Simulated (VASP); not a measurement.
```
CELL_PARAMETERS angstrom
      0.00000     2.25000     2.25000
      2.25000     0.00000     2.25000
      2.25000     2.25000     0.00000
ATOMIC_POSITIONS crystal
  Sc 0.00000 0.00000 0.00000
  N  0.50000 0.50000 0.50000
```

Calculation: PBEsol GGA, VASP's PBE PAW potentials (set 64) (plane waves; VASP). Settings: 520 eV cut-off, 9×9×9 Γ-centred mesh, Gaussian smearing of 0.050 eV, potentials Sc_sv N.

**Question.** The ions, cell shape and volume are relaxed. Give the cell that the relaxation ends in.

**Answer.** 
```
CELL_PARAMETERS angstrom
      0.00000     2.23626     2.23626
      2.23626     0.00000     2.23626
      2.23626     2.23626     0.00000
ATOMIC_POSITIONS crystal
  Sc 0.00000 0.00000 0.00000
  N  0.50000 0.50000 0.50000
```
Space group Fm-3m (225), at a tolerance of 0.03 Å.

**Question.** How do energy and volume change from the first to the last step?

**Answer.** The energy (σ→0) changes by -2.5 meV/atom and the volume by -1.8 %, in 3 ionic steps.

The compound is ScN in the rock salt structure. This run relaxes it. Symmetry was kept, so distortions that lower it aren't found.
